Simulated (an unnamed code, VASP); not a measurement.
# One calculation of NaB, two programs

INCAR

```
SYSTEM = NaB
PREC = Accurate ; ENCUT = 600
EDIFF = 1E-6 ; ISMEAR = 0
SIGMA = 0.1 ; LREAL = .False.
LASPH = .True. ; NELM = 60
ALGO = Normal ; ISIF = 3
LWAVE = .False. ; LCHARG = .False.
GGA = PE ; IBRION = 2
NSW = 90 ; EDIFFG = -0.04
```

The input KPOINTS:

```
regular mesh
0
Gamma
  6 6 6
  0 0 0
```

The input POSCAR:

```
NaB
1.0
    3.6053803400      0.0000000000      0.0000000000
    0.0000000000      3.6053803400      0.0000000000
    0.0000000000      0.0000000000      3.6053803400
Na B
1 1
Direct
    0.5000000000      0.5000000000      0.5000000000
    0.0000000000      0.0000000000      0.0000000000
```

Input for the unnamed code:

```yaml
crystal:
  lattice:
    - [3.60538034, 0.0, 0.0]
    - [0.0, 3.60538034, 0.0]
    - [0.0, 0.0, 3.60538034]
  atoms:
    - { symbol: Na, position: [0.5, 0.5, 0.5] }
    - { symbol: B, position: [0.0, 0.0, 0.0] }
basis:
  ecutwfc: 420
kpoints:
  mp_grid: { grid: [6, 6, 6] }
hamiltonian:
  xc: pbe
scf:
  occupations: { method: gaussian, width: 0.1 }
  lower_state_search: "off"
output:
  forces: true
  stress: true
  eigenvalues: true
relax:
  adjacent_minimum: "off"
  f_tol: 0.04
  max_steps: 70
  cell: { stress_tol: 0.4 }
```

Alike in both runs: task relaxation of cell and atoms; functional PBE; k mesh 6 × 6 × 6; occupations gaussian, width 0.1 eV; no spin polarisation.

|  | VASP | unnamed code |
| --- | --- | --- |
| version | VASP 6.6.1 | unnamed code |
| potentials or method | VASP PAW PBE potentials, release 64 (Na_pv, B) | scalar-relativistic, plane waves, PAW |
| plane-wave cutoff (eV) | 600 | 420 |
| valence electrons in the cell | 10 | 12 |

|  | VASP | unnamed code | unnamed code less VASP |
| --- | --- | --- | --- |
| gap on the k mesh at the Fermi level, each at its own relaxed structure (eV) | none | none | - |
| relaxed volume (Å³/atom) | 15.72 | 15.49 | -0.231 |
| relaxed cell length with the largest relative difference (Å) | 3.156 | 3.141 | -0.0155 |
| energy change over the relaxation (meV/atom) | -210 | -211 | -0.9 |

A gap of «none» marks a metal or a gap that the smearing closes. The two sets of potentials don't hold the same shells in valence.

Caveats: the volume moved by over 15 % (VASP).

Time and hardware:

- unnamed code: 4.9 s of wall time on 1 thread of an Arm Neoverse V1, started by `dft run input.yaml --threads 1 --pin off --max-ram 2560MiB --backend cpu --events-out ev --progress --plain --runs-dir out`.

Each run was timed once on a host shared with other jobs, which can slow it. The unnamed code's time covers its whole relaxation, of 6 steps. The unnamed code was a development build. These times show the scale of the cost.
